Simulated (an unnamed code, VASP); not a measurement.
**Cross-check of SnSe between VASP and the unnamed code**

Wanted: the spread between two codes on one cell, functional and k mesh. The cell is generated by rule, not measured, and may not be a known phase. The cell is taken from a series of runs on this material, whose earlier steps may have relaxed or scaled it; both programs get it as it stands.

Method: plane waves, with VASP 6.6.1 beside it; single point at PBEsol, in the unnamed code.

## (1) Set-up

The structure is orthorhombic, space group Pna2_1 (No. 33). The conventional cell has a = 8.700 Å, b = 5.023 Å, c = 5.993 Å, α = 90.00°, β = 90.00°, γ = 90.00°. Nearest to Sn lie 5 Se at 2.79 to 3.07 Å. Se has 5 Sn at 2.79 to 3.07 Å nearest. Farther neighbours and most contacts between anions are not listed.

Coordinates:

```cif
data_structure
_symmetry_space_group_name_H-M 'Pna2_1'
_symmetry_Int_Tables_number 33
_cell_length_a 8.6996
_cell_length_b 5.0227
_cell_length_c 5.9931
_cell_angle_alpha 90.000
_cell_angle_beta 90.000
_cell_angle_gamma 90.000
_cell_volume 261.87
loop_
_atom_site_label
_atom_site_type_symbol
_atom_site_symmetry_multiplicity
_atom_site_Wyckoff_symbol
_atom_site_fract_x
_atom_site_fract_y
_atom_site_fract_z
_atom_site_occupancy
Sn1 Sn 4 a 0.16667 0.46250 0.05668 1
Se1 Se 4 a 0.16667 0.43629 0.56832 1
```

## (2) VASP: single point, PBEsol

With cell and atoms fixed, the geometry can't cause a difference; cores, projectors, grids and the points listed under the comparison can.

Lines of VASP's logs that name or quote its potential files are left out.

INCAR

```
SYSTEM = SnSe
PREC = Accurate
ENCUT = 500
EDIFF = 1E-06
NELM = 120
ISMEAR = 0
SIGMA = 0.02
LREAL = .FALSE.
ALGO = Normal
GGA = PS
NBANDS = 49
LORBIT = 11
LWAVE = .FALSE.
LCHARG = .FALSE.
ISIF = 2
LASPH = .TRUE.
GGA_COMPAT = .FALSE.
EFERMI = MIDGAP
KPAR = 2
```

POSCAR

```
SnSe
1.0
   -5.0227379364      0.0000000000      0.0000000000
    0.0000000000      0.0000000000     -5.9930844307
    0.0000000000     -8.6996372990      0.0000000000
Sn Se
4 4
Direct
    0.4625011597      0.0566756714      0.1666666667
    0.0374988403      0.0566756714      0.6666666667
    0.9625011597      0.5566756714      0.3333333333
    0.5374988403      0.5566756714      0.8333333333
    0.4362897280      0.5683243286      0.1666666667
    0.0637102720      0.5683243286      0.6666666667
    0.9362897280      0.0683243286      0.3333333333
    0.5637102720      0.0683243286      0.8333333333
```

KPOINTS

```
Automatic mesh
0
Gamma
6 6 4
0 0 0
```

Potentials, in the order of the species: Sn_d and Se (PBE family, release 64).

Command:

```console
mpirun -np 2 vasp_std
```

Numbers of over 12 decimals in the logs are rounded to 6 here.

The log of the run:

```text
[banner, memory and clock lines left out]
running    2 mpi-ranks, on    1 nodes
 distrk:  each k-point on    1 cores,    2 groups
 distr:  one band on    1 cores,    1 groups

 POSCAR found type information on POSCAR SnSe
 POSCAR found :  2 types and       8 ions
|                                                                             |
|               ----> ADVICE to this user running VASP <----                  |
|                                                                             |
|     You enforced a specific xc type in the INCAR file but a different       |
|     [... a line on the potential file left out ...]
|     I HOPE YOU KNOW WHAT YOU ARE DOING!                                     |
|                                                                             |

 LDA part: xc-table for (Slater+PW92), standard interpolation
 POSCAR, INCAR and KPOINTS ok, starting setup
 FFT: planning ... GRIDC
 FFT: planning ... GRID_SOFT
 FFT: planning ... GRID
 WAVECAR not read
 entering main loop
       N       E                     dE             d eps       ncg     rms          rms(c)
DAV:   1     0.830241534214E+03    0.83024E+03   -0.35909E+04  4978   0.190E+03
DAV:   2     0.106238773634E+03   -0.72400E+03   -0.70349E+03  4736   0.542E+02
DAV:   3    -0.258103365227E+02   -0.13205E+03   -0.12584E+03  5649   0.196E+02
DAV:   4    -0.352888496879E+02   -0.94785E+01   -0.92699E+01  5582   0.520E+01
DAV:   5    -0.356191078905E+02   -0.33026E+00   -0.32925E+00  5745   0.101E+01    0.658E+00
DAV:   6    -0.347362126259E+02    0.88290E+00   -0.17678E+00  6390   0.584E+00    0.401E+00
DAV:   7    -0.347158413668E+02    0.20371E-01   -0.57701E-01  6036   0.239E+00    0.159E+00
DAV:   8    -0.347131290016E+02    0.27124E-02   -0.69699E-02  6345   0.152E+00    0.306E-01
DAV:   9    -0.347125877161E+02    0.54129E-03   -0.13367E-02  6032   0.626E-01    0.106E-01
DAV:  10    -0.347132014709E+02   -0.61375E-03   -0.14440E-03  5862   0.186E-01    0.457E-02
DAV:  11    -0.347135455135E+02   -0.34404E-03   -0.55593E-04  5915   0.826E-02    0.164E-02
DAV:  12    -0.347135645136E+02   -0.19000E-04   -0.40956E-05  5068   0.247E-02    0.751E-03
DAV:  13    -0.347135711716E+02   -0.66579E-05   -0.94508E-06  4451   0.118E-02    0.203E-03
DAV:  14    -0.347135716651E+02   -0.49357E-06   -0.10330E-06  3850   0.639E-03
   1 F= -.34713572E+02 E0= -.34713572E+02  d E =-.426654E-40
```

From OUTCAR (step 2):

```text
ion  position               nearest neighbor table
   1  0.463  0.057  0.167-   7 2.79   5 2.93   8 2.94   7 3.02   5 3.07
   2  0.037  0.057  0.667-   8 2.79   6 2.93   7 2.94   8 3.02   6 3.07
   3  0.963  0.557  0.333-   5 2.79   7 2.93   6 2.94   5 3.02   7 3.07
   4  0.537  0.557  0.833-   6 2.79   8 2.93   5 2.94   6 3.02   8 3.07
   5  0.436  0.568  0.167-   3 2.79   1 2.93   4 2.94   3 3.02   1 3.07
   6  0.064  0.568  0.667-   4 2.79   2 2.93   3 2.94   4 3.02   2 3.07
   7  0.936  0.068  0.333-   1 2.79   3 2.93   2 2.94   1 3.02   3 3.07
   8  0.564  0.068  0.833-   2 2.79   4 2.93   1 2.94   2 3.02   4 3.07

  LATTYP: Found a simple orthorhombic cell.
 ALAT       =     5.0227379364
 B/A-ratio  =     1.1931907471
 C/A-ratio  =     1.7320508076

 Subroutine GETGRP returns: Found  4 space group operations
 (whereof  1 operations were pure point group operations)

The static configuration has the point symmetry C_1 .
 The point group associated with its full space group is C_2v.

 Found     48 irreducible k-points:

   k-points           NKPTS =     48   k-points in BZ     NKDIM =     48   number of bands    NBANDS=     49

   dimension x,y,z NGX =    40 NGY =   48 NGZ =   64
   dimension x,y,z NGXF=    80 NGYF=   96 NGZF=  128

   ENCUT  =  500.0 eV  36.75 Ry    6.06 a.u.   9.16 10.93 15.86*2*pi/ulx,y,z

   NELECT =      80.0000    total number of electrons

 k-points in reciprocal lattice and weights: Automatic mesh
   0.00000000  0.00000000  0.00000000       0.007
   0.16666667  0.00000000  0.00000000       0.014
   0.33333333  0.00000000  0.00000000       0.014
   0.50000000  0.00000000  0.00000000       0.007
   0.00000000  0.16666667  0.00000000       0.014
   0.16666667  0.16666667  0.00000000       0.028
   0.33333333  0.16666667  0.00000000       0.028
   0.50000000  0.16666667  0.00000000       0.014
   0.00000000  0.33333333  0.00000000       0.014
[...]
0.33333333  0.50000000  0.50000000       0.014
   0.50000000  0.50000000  0.50000000       0.007

 average (electrostatic) potential at core
       1-103.0603       2-103.0603       3-103.0603       4-103.0603       5 -54.3015
       6 -54.3015       7 -54.3015       8 -54.3015

 E-fermi :   4.3635

 k-point     1 :       0.0000    0.0000    0.0000
  band No.  band energies     occupation
    ...
     36       1.5132      2.00000
     37       1.5788      2.00000
     38       1.6079      2.00000
     39       1.6973      2.00000
     40       3.0634      2.00000
     41       4.9177      0.00000
     42       4.9207      0.00000
     43       6.1874      0.00000
     44       6.3103      0.00000
     45       6.4538      0.00000
    ...

 k-point     2 :       0.1667    0.0000    0.0000
  band No.  band energies     occupation
    ...
     36       1.4280      2.00000
     37       1.5985      2.00000
     38       2.0381      2.00000
     39       2.3263      2.00000
     40       3.3531      2.00000
     41       4.9814      0.00000
     42       5.1724      0.00000
     43       5.7674      0.00000
     44       6.1512      0.00000
     45       6.9278      0.00000
    ...

 k-point     3 :       0.3333    0.0000    0.0000
  band No.  band energies     occupation
    ...
     36       1.2735      2.00000
     37       1.6364      2.00000
     38       2.7372      2.00000
     39       3.3040      2.00000
     40       3.3851      2.00000
     41       5.0072      0.00000
     42       5.6479      0.00000
     43       6.0539      0.00000
     44       6.5607      0.00000
     45       6.6979      0.00000
    ...

  Total       -0.5314045     -0.7606745     -0.3527157      0.0000000      0.0000000      0.0000000
  in kB       -3.2512005     -4.6539036     -2.1579594      0.0000000      0.0000000      0.0000000
  external PRESSURE =      -3.3543545 kB  Pullay stress =       0.0000000 kB

  energy-cutoff  :      500.00
  volume of cell :      261.87
      direct lattice vectors                 reciprocal lattice vectors
    -5.022737936  0.000000000  0.000000000    -0.199094600  0.000000000  0.000000000
     0.000000000  0.000000000 -5.993084431     0.000000000  0.000000000 -0.166858987
     0.000000000 -8.699637299  0.000000000     0.000000000 -0.114947321  0.000000000

 POSITION                                       TOTAL-FORCE (eV/Angst)
 -----------------------------------------------------------------------------------
     -2.32302     -1.44994     -0.33966         0.081999      0.112837     -0.006730
     -0.18835     -5.79976     -0.33966        -0.081999      0.112837     -0.006730
     -4.83439     -2.89988     -3.33620         0.081999     -0.112837     -0.006730
     -2.69972     -7.24970     -3.33620        -0.081999     -0.112837     -0.006730
     -2.19137     -1.44994     -3.40602        -0.049976      0.121045      0.006730
     -0.32000     -5.79976     -3.40602         0.049976      0.121045      0.006730
     -4.70274     -2.89988     -0.40947        -0.049976     -0.121045      0.006730
     -2.83137     -7.24970     -0.40947         0.049976     -0.121045      0.006730
 -----------------------------------------------------------------------------------
    total drift:                                0.000000     -0.000003      0.000366

  FREE ENERGIE OF THE ION-ELECTRON SYSTEM (eV)
  ---------------------------------------------------
  free  energy   TOTEN  =       -34.7135716651 eV

  energy  without entropy=      -34.7135716651  energy(sigma->0) =      -34.71357167

 total charge
# of ion       s       p       d       tot
------------------------------------------
    1        1.384   0.698   9.985  12.067
    2        1.384   0.698   9.985  12.067
    3        1.384   0.698   9.985  12.067
    4        1.384   0.698   9.985  12.067
    5        1.484   2.289   0.023   3.796
    6        1.484   2.289   0.023   3.796
    7        1.484   2.289   0.023   3.796
    8        1.484   2.289   0.023   3.796
--------------------------------------------------
tot         11.473  11.946  40.032  63.451

[... 3 further parts left out ...]
```

The gap is read on the k-mesh alone, so it is an upper bound where the band edges lie off the mesh. The PAW data sets were made with PBE, which is usual practice but a small mismatch for other functionals.

## (3) the unnamed code: single point, PBEsol

The unnamed code runs on its default PAW (the set named soft_2) files.

The same cell, functional, mesh and smearing now go to the unnamed code, which takes its cutoff from its data sets.

input.yaml

```yaml
crystal:
  lattice:
    - [-5.0227379364, 0.0, 0.0]
    - [0.0, 0.0, -5.9930844307]
    - [0.0, -8.699637299, 0.0]
  atoms:
    - { symbol: Sn, position: [0.4625011597, 0.0566756714, 0.1666666667] }
    - { symbol: Sn, position: [0.0374988403, 0.0566756714, 0.6666666667] }
    - { symbol: Sn, position: [0.9625011597, 0.5566756714, 0.3333333333] }
    - { symbol: Sn, position: [0.5374988403, 0.5566756714, 0.8333333333] }
    - { symbol: Se, position: [0.436289728, 0.5683243286, 0.1666666667] }
    - { symbol: Se, position: [0.063710272, 0.5683243286, 0.6666666667] }
    - { symbol: Se, position: [0.936289728, 0.0683243286, 0.3333333333] }
    - { symbol: Se, position: [0.563710272, 0.0683243286, 0.8333333333] }
kpoints:
  mp_grid: { grid: [6, 6, 4] }
hamiltonian:
  xc: pbesol
scf:
  occupations: { method: gaussian, width: 0.02 }
output:
  forces: true
  stress: true
  eigenvalues: true
```

Command:

```console
dft run input.yaml --threads 4 --pin off --max-ram 7168MiB --backend cpu --events-out ev --progress --plain --runs-dir out
```

The log of the run:

```text
Engine: dft, aarch64-unknown-linux-gnu
Pseudopotentials: kind: paw
Pseudopotential: Sn, paw, valence charge 14, recommended cutoff 420 eV (normal), Sn.paw
Pseudopotential: Se, paw, valence charge 16, recommended cutoff 420 eV (normal), Se.paw
Functional definition: PBEsol
  exchange = pbesol_x
  correlation = pbesol_c
Crystal: 8 atoms, lattice volume = 261.874 Å³
Basis set: ecut = 420 eV, 5149 PW (Γ), exchange–correlation on 72×90×120 points (8 copies of the dense FFT grid, shifted against one another)
Bands: 72, of which v1, the nominal top of the filled ones, is band 60 counted from 1 (59 counted from 0)
Symmetry: 4 space group operations
Space group: Pna21 (ITA 33), of the structure as read, at distance tolerance 6.4e-5 Å
k-points: 48 of 144 (time reversal used)
Non-local potential: Sn, projectors of the file, l = 0: 2, l = 1: 2, l = 2: 2, l = 3: 2
Non-local potential: Se, projectors of the file, l = 0: 2, l = 1: 2, l = 2: 3, l = 3: 1
PAW form: soft (Blöchl's): semilocal exchange-correlation on the pseudo side does not see the compensation charge
PAW frozen core: Sn, regenerated for the run's functional, and the local potential with it (the file was generated under x = pbe(κ = 0.804, μ = 0.219515), c = pbe(β = 0.066725))
PAW frozen core: Se, regenerated for the run's functional, and the local potential with it (the file was generated under x = pbe(κ = 0.804, μ = 0.219515), c = pbe(β = 0.066725))
PAW one-centre angular grid: Sn, 590 points (default); XC on 64 Gauss nodes
PAW one-centre angular grid: Se, 590 points (default); XC on 64 Gauss nodes
Initial density: superposition of atomic densities (neutral atoms: chi_scale 0, normalization atom), corrected by the library's trained network
Initial wavefunctions: pseudopotential atomic-orbital guess
Functional: x = pbesol(κ = 0.804, μ = 0.123457), c = pbesol(β = 0.046)
SCF iter   1: F=—  HF=-45498.225071 eV  |F-HF|=—  |Δ(HF+E_count)|=         —  Δρ=1.96e-3  dr2=7.65e-3  ethr=1.77e-3  ⟨swp⟩=6.4  Hψ=12897  notcnv=0  defer=10
preconditioner: auto → Resta (q_TF=auto, 2.396 Å⁻¹)  ε∞=2.6  [insulator: Δε(μ)=0.364 eV  Ē_g=16.299 eV  σ=0.020 eV  W_gap=1.00  n_scr=52 (ndim 8)  ℏωp=20.5 eV  f_vac=0.152  D(μ)=0.00/eV (n_scr^D=0)  ε∞_Penn≈2.6]
SCF iter   2: F=—  HF=-45498.220604 eV  |F-HF|=—  |Δ(HF+E_count)|=   4.47e-3  Δρ=1.09e-3  dr2=2.22e-3  ethr=6.37e-6  ⟨swp⟩=3.0  Hψ=7179  notcnv=0  defer=269
SCF iter   3: F=—  HF=-45498.221255 eV  |F-HF|=—  |Δ(HF+E_count)|=   6.51e-4  Δρ=3.03e-4  dr2=4.08e-4  ethr=1.85e-6  ⟨swp⟩=2.0  Hψ=5414  notcnv=0  defer=125
automatic band count: iteration 3 solves 69 bands in place of 72: the levels show a gap, and the empty bands left out lie too high to hold charge; the band table lists the bands solved (type scf.n_extra_bands for more)
SCF iter   4: F=—  HF=-45498.221253 eV  |F-HF|=—  |Δ(HF+E_count)|=   1.67e-6  Δρ=1.27e-4  dr2=8.06e-5  ethr=3.40e-7  ⟨swp⟩=3.0  Hψ=5087  notcnv=0  defer=125
SCF iter   5: F=—  HF=-45498.221297 eV  |F-HF|=—  |Δ(HF+E_count)|=   4.42e-5  Δρ=5.21e-5  dr2=7.69e-6  ethr=6.72e-8  ⟨swp⟩=2.0  Hψ=6067  notcnv=0  defer=125
SCF iter   6: F=—  HF=-45498.221295 eV  |F-HF|=—  |Δ(HF+E_count)|=   2.15e-6  Δρ=1.35e-5  dr2=8.94e-7  ethr=6.41e-9  ⟨swp⟩=2.0  Hψ=6067  notcnv=0  defer=125
SCF iter   7: F=-45498.221297 eV  HF=-45498.221297 eV  |F-HF|=1.93e-7  |Δ(HF+E_count)|=   2.07e-6  Δρ=5.20e-6  dr2=9.32e-8  ethr=8.33e-11  ⟨swp⟩=7.4  Hψ=14974  notcnv=0
SCF 1 converged in 7 iterations: F = -45498.221297 eV  dr2 = 9.32e-8
  greatest PAW one-centre occupation: 1.000 electrons in one spin orbital (limit 2), on the Se atom at site 7 (counted from 0), in its partial waves of l = 2
SCF converged after 7 iterations
Free energy (F): -45498.221297 eV
Harris-Foulkes:  -45498.221297 eV  (|F-HF|=1.93e-7)
Internal energy: -45498.221297 eV  (E = F + TS)
E sigma→0 (E₀):  -45498.221297 eV
Fermi energy:    7.267904 eV
--- Per-component energies (eV) ---
  E_band       = -2176.205267
  E_kinetic    = 1214.161061
  E_local      = -15640.443915  (includes V_loc(G=0)·N_el)
  E_nonlocal   = -2495.030802
  E_hartree    = 8024.033046
  E_xc         = -1932.113038
  E_vxc        = -780.427818  (∫ρ·V_xc dr)
  E_paw        = -23716.137281  (= ΣΔE_a)
  E_vpaw       = -522.494047  (= ΣTr[D̂ρ^β])
  E_aug_tail   = -0.002428  (compensation charges beyond the density's cutoff)
  E_ewald      = -10957.861101
  E_core_change = 5.173161  (= ΣΔE_core)
  E_smearing   = -0.000000  (= −TS)
  E_closure    = 0.000000  (closes the sum)
  Σ components = -45498.221297   (vs F -45498.221297, Δ=0.00e0)
--- Forces (eV/Å), atoms counted from 1 ---
  atom   1  Sn     0.07607647     0.11082482    -0.00373243
  atom   2  Sn    -0.07607647     0.11082482    -0.00373243
  atom   3  Sn     0.07607647    -0.11082482    -0.00373243
  atom   4  Sn    -0.07607647    -0.11082482    -0.00373243
  atom   5  Se    -0.04539305     0.11890886     0.00374066
  atom   6  Se     0.04539305     0.11890886     0.00374066
  atom   7  Se    -0.04539305    -0.11890886     0.00374066
  atom   8  Se     0.04539305    -0.11890886     0.00374066
  max |Σ_I F_I| component: 3.29e-5 eV/Å
--- Stress (GPa, compression-positive) ---
       -0.356715       0.000000       0.000000
        0.000000      -0.481289       0.000000
        0.000000       0.000000      -0.242480
  P = ⅓ Tr σ = -0.3602 GPa (-3.602 kbar)
--- Band table (eV; the first three rows and the last of 48) ---
  k-point 0: bands = [... 56 lower, 4.4838, 4.5130, 4.6021, 5.9674, 7.8276, 7.8278, 9.0907, 9.2195, ... 5 higher]
  k-point 1: bands = [... 56 lower, 4.3951, 4.4364, 4.9440, 5.8580, 7.7378, 8.0321, 8.7434, 9.2201, ... 5 higher]
  k-point 2: bands = [... 56 lower, 4.3389, 4.3389, 5.4970, 5.4970, 7.8610, 7.8610, 8.9234, 8.9234, ... 5 higher]
  k-point 47: bands = [... 56 lower, 6.1907, 6.1907, 6.2228, 6.2228, 7.7166, 7.7166, 7.7990, 7.7990, ... 5 higher]
```

Run time: 41 s. Hardware: 4 threads of Arm Neoverse N1, shared host.

The column dr2 measures how far the density is from self-consistency, as an energy; F and HF (Harris–Foulkes) agree once it is small.

The run ends at a pressure of -0.36 GPa, with forces up to 0.13 eV/Å.

## (4) Side by side

Known differences besides the PAW data sets themselves: the data sets differ in valence electrons: 120 a cell in the unnamed code, 80 in VASP; the data sets hold 120 valence electrons in the unnamed code (default PAW (the set named soft_2) files) and 80 in VASP; the cutoff is 420 eV in the unnamed code and 500 eV in VASP; the unnamed code makes its cores anew for this functional, VASP keeps those of its PBE data sets. Total energies have different zeros and are not compared.

Compared:

| quantity | unnamed code | VASP | difference |
| --- | --- | --- | --- |
| pressure (GPa) | -0.36 | -0.34 | -0.02 |
| gap on the k mesh (eV) | 0.373 | 0.369 | +0.004 |

Forces (eV/Å; atoms numbered as in POSCAR):

| atom | unnamed code x, y, z | VASP x, y, z |
| --- | --- | --- |
| Sn1 | 0.076, 0.111, -0.004 | 0.082, 0.113, -0.007 |
| Sn2 | -0.076, 0.111, -0.004 | -0.082, 0.113, -0.007 |
| Sn3 | 0.076, -0.111, -0.004 | 0.082, -0.113, -0.007 |
| Sn4 | -0.076, -0.111, -0.004 | -0.082, -0.113, -0.007 |
| Se5 | -0.045, 0.119, 0.004 | -0.050, 0.121, 0.007 |
| Se6 | 0.045, 0.119, 0.004 | 0.050, 0.121, 0.007 |
| Se7 | -0.045, -0.119, 0.004 | -0.050, -0.121, 0.007 |
| Se8 | 0.045, -0.119, 0.004 | 0.050, -0.121, 0.007 |

The forces differ by 3.7 meV/Å r.m.s., which is 4.7 % of the r.m.s. force of 0.08 eV/Å (both taken over all components).

(Part 1 of 2 ends here.)

[Lines on the potential files, build, host, timing and source positions are cut from VASP's logs without a mark.]

[Logs are printed without paths, hosts, clocks, repeated set-up lines and the standing remarks that a program may print on its own settings, such as how far it seeks lower states.]

[Hosts, paths, dates, database ids (printed as entryN), source tags and the programs' standing remarks are cut or masked in the printed files.]
